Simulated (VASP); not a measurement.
# ReOsC3 (Pm-3m) in VASP: single point with PBE

Aim: the single point of ReOsC3 with PBE.

Program: VASP 6.6.1. These are calculated values, not measurements. Logs are shortened: lines on timing, memory, paths and dates and some standing lists are left out, and cuts for length are marked.

## 1. The cell of the first run

The structure is cubic, space group Pm-3m (No. 221). Conventional cell: a = 3.973 Å, b = 3.973 Å, c = 3.973 Å, α = 90.00°, β = 90.00°, γ = 90.00°. Re (site symmetry m-3m) is surrounded by 6 C at 1.99 Å. Os (site symmetry m-3m) is surrounded by 12 C at 2.81 Å. C (site symmetry 4/mmm) is surrounded by 2 Re at 1.99 Å.

The cell was built by a generator and needn't be a form met in nature.

## 2. Single point, PBE, collinear spin, typed start (species swapped into the KIO3 type (Pm-3m, No. 221))

INCAR

```
SYSTEM = ReOsC3
PREC = Accurate
ENCUT = 520
EDIFF = 1E-7
ISMEAR = 0
SIGMA = 0.1
LREAL = .FALSE.
LASPH = .TRUE.
NELM = 150
ALGO = Normal
ISIF = 2
LWAVE = .FALSE.
LCHARG = .FALSE.
ISPIN = 2
MAGMOM = 0.17 1.98 0 0 0
LORBIT = 11
LMAXMIX = 4
GGA = PE
NBANDS = 26
```

KPOINTS

```
Automatic mesh
0
G
  10 10 10
  0 0 0
```

POSCAR

```
ReOsC3
1.0
    3.9726790230      0.0000000000      0.0000000000
    0.0000000000      3.9726790230      0.0000000000
    0.0000000000      0.0000000000      3.9726790230
Re Os C
1 1 3
Direct
    0.5000000000      0.5000000000      0.5000000000
    0.0000000000      0.0000000000      0.0000000000
    0.5000000000      0.5000000000      0.0000000000
    0.0000000000      0.5000000000      0.5000000000
    0.5000000000      0.0000000000      0.5000000000
```

Potentials or basis: VASP PAW PBE potentials, release 64 (Re, Os, C).

Run with:

```sh
$ cat potpaw_PBE.64/Re/POTCAR potpaw_PBE.64/Os/POTCAR potpaw_PBE.64/C/POTCAR > POTCAR
$ mpirun -np 1 vasp_std > vasp.out
```

OUTCAR:

```text
SYSTEM = ReOsC3
   PREC = Accurate
   ENCUT = 520
   EDIFF = 1E-7
   ISMEAR = 0
   LREAL = .FALSE.
   LASPH = .TRUE.
   NELM = 150
   ISIF = 2
   ISPIN = 2
   LORBIT = 11
   GGA = PE

 ion  position               nearest neighbor table
   1  0.500  0.500  0.500-   3 1.99   4 1.99   5 1.99   3 1.99   5 1.99   4 1.99
   2  0.000  0.000  0.000-
   3  0.500  0.500  0.000-   1 1.99   1 1.99
   4  0.000  0.500  0.500-   1 1.99   1 1.99
   5  0.500  0.000  0.500-   1 1.99   1 1.99

  LATTYP: Found a simple cubic cell.
 ALAT       =     3.9726790230

  Lattice vectors:

 A1 = (   3.9726790230,   0.0000000000,   0.0000000000)
 A2 = (   0.0000000000,   3.9726790230,   0.0000000000)
 A3 = (   0.0000000000,   0.0000000000,   3.9726790230)

Analysis of symmetry for initial positions (statically):
=====================================================================
 Subroutine PRICEL returns:
 Original cell was already a primitive cell.

 Routine SETGRP: Setting up the symmetry group for a
 simple cubic supercell.

 Subroutine GETGRP returns: Found 48 space group operations
 (whereof 48 operations were pure point group operations)
 out of a pool of 48 trial point group operations.

The static configuration has the point symmetry O_h .

Analysis of symmetry for dynamics (positions and initial velocities):
=====================================================================
 Subroutine PRICEL returns:
 Original cell was already a primitive cell.

 Routine SETGRP: Setting up the symmetry group for a
 simple cubic supercell.

 Subroutine GETGRP returns: Found 48 space group operations
 (whereof 48 operations were pure point group operations)
 out of a pool of 48 trial point group operations.

The dynamic configuration has the point symmetry O_h .

Analysis of structural, dynamic, and magnetic symmetry:
=====================================================================
 Subroutine PRICEL returns:
 Original cell was already a primitive cell.

 Routine SETGRP: Setting up the symmetry group for a
 simple cubic supercell.

 Subroutine GETGRP returns: Found 48 space group operations
 (whereof 48 operations were pure point group operations)
 out of a pool of 48 trial point group operations.

The overall configuration has the point symmetry O_h .

[... 130 lines left out ...]
   LHFCALC =     F    Hartree Fock is set to
   AEXX    =    0.0000 exact exchange contribution
   IVDW    =     0    specifies the selected vdW correction
   LEPSILON=     F    determine dielectric tensor
   LRPA    =     F    only Hartree local field effects (RPA)
 spin polarized calculation
 Gauss-broadening in eV      SIGMA  =   0.10
  energy-cutoff  :      520.00
  volume of cell :       62.70
 maximum number of plane-waves:      1743
 NGX is ok and might be reduce to    30
   NGX = 15   NGY = 15   NGZ = 15

 number of electron      27.0000001 magnetization       1.8598194

 Free energy of the ion-electron system (eV)
  ---------------------------------------------------
  ext. energy  EPLUGINS =         0.00000000
  ---------------------------------------------------
  free energy    TOTEN  =       -38.76651418 eV

  energy without entropy =      -38.73895140  energy(sigma->0) =      -38.75273279

 E-fermi :   5.4992     XC(G=0): -11.9190

 val. band max:        5.4946117002   @ k =   0.5000   0.1000   0.1000
 cond. band min:       5.5040092251   @ k =   0.5000   0.5000   0.3000
 fundamental gap:      0.0093975248
 Fermi energy:         5.4991795470

 spin component 1

 k-point     1 :       0.0000    0.0000    0.0000
  band No.  band energies     occupation
      1      -8.0048      1.00000
      2      -5.1705      1.00000
      3      -5.1705      1.00000
      4       2.2462      1.00000
      5       2.2462      1.00000
      6       2.2462      1.00000
[... 661 lines left out ...]
     24      14.9004      0.00000
     25      16.0100      0.00000

 [... further k-points ...]

 spin component 2

 k-point     1 :       0.0000    0.0000    0.0000
  band No.  band energies     occupation
      1      -8.0583      1.00000
      2      -5.2448      1.00000
      3      -5.2448      1.00000
      4       2.1824      1.00000
      5       2.1824      1.00000
      6       2.1824      1.00000
[... 661 lines left out ...]
     24      15.1224      0.00000
     25      16.2930      0.00000

 [... further k-points ...]

 [bands above 25 left out]

------------------------ aborting loop because EDIFF is reached ----------------------------------------

  FORCE on cell =-STRESS in cart. coord.  units (eV):
  Direction    XX          YY          ZZ          XY          YZ          ZX
  --------------------------------------------------------------------------------------
  -------------------------------------------------------------------------------------
  Total        0.7984685      0.7984685      0.7984685      0.0000000      0.0000000     -0.0000000
  in kB       20.4041244     20.4041244     20.4041244      0.0000000      0.0000000     -0.0000000
  external PRESSURE =      20.4041244 kB  Pullay stress =       0.0000000 kB

 VOLUME and BASIS-vectors are now :
 -----------------------------------------------------------------------------
  energy-cutoff  :      520.00
  volume of cell :       62.70
      direct lattice vectors                 reciprocal lattice vectors
     3.972679023  0.000000000  0.000000000     0.251719304  0.000000000  0.000000000
     0.000000000  3.972679023  0.000000000     0.000000000  0.251719304  0.000000000
     0.000000000  0.000000000  3.972679023     0.000000000  0.000000000  0.251719304

 POSITION                                       TOTAL-FORCE (eV/Angst)
 -----------------------------------------------------------------------------------
      1.98634      1.98634      1.98634         0.000000      0.000000      0.000000
      0.00000      0.00000      0.00000         0.000000      0.000000      0.000000
      1.98634      1.98634      0.00000         0.000000      0.000000      0.000000
      0.00000      1.98634      1.98634         0.000000      0.000000      0.000000
      1.98634      0.00000      1.98634         0.000000      0.000000      0.000000
 -----------------------------------------------------------------------------------
    total drift:                                0.000000      0.000000     -0.000000

  FREE ENERGIE OF THE ION-ELECTRON SYSTEM (eV)
  ---------------------------------------------------
  free  energy   TOTEN  =       -38.7665141779 eV

  energy  without entropy=      -38.7389513987  energy(sigma->0) =      -38.75273279

 total charge

# of ion       s       p       d       tot
------------------------------------------
    1        0.725   1.085   4.993   6.803
    2        0.314   0.198   5.841   6.353
    3        0.969   1.318   0.000   2.287
    4        0.969   1.318   0.000   2.287
    5        0.969   1.318   0.000   2.287
--------------------------------------------------
tot          3.947   5.236  10.834  20.018

 magnetization (x)

# of ion       s       p       d       tot
------------------------------------------
    1        0.017   0.053   0.231   0.300
    2        0.034   0.005   1.842   1.881
    3       -0.000  -0.058   0.000  -0.059
    4       -0.000  -0.058   0.000  -0.059
    5       -0.000  -0.058   0.000  -0.059
--------------------------------------------------
tot          0.051  -0.117   2.073   2.006
```

stdout:

```text
POSCAR found type information on POSCAR ReOsC
 POSCAR found :  3 types and       5 ions
 scaLAPACK will be used
 LDA part: xc-table for (Slater+PW92), standard interpolation
 POSCAR, INCAR and KPOINTS ok, starting setup
 FFT: planning ... GRIDC
 FFT: planning ... GRID_SOFT
 FFT: planning ... GRID
 WAVECAR not read
 entering main loop
```

Run time: 4.1 min. Hardware: 1 thread of Intel Xeon Platinum 8488C (Sapphire Rapids), shared host; peak memory 0.29 GiB.

What came out:

- Free energy: -38.7665 eV
- Pressure: 2.0 GPa
- Band gap on the k mesh: none (metal or under the smearing width)
- Net moment: 1.86 μB per cell
- Site moments: Re +0.30; Os +1.88; C -0.06 μB
- Valence electrons inside the program's atomic spheres: Re 6.80; Os 6.35; C 2.29

Spin-orbit coupling is left out, which matters for the levels of Os, Re.
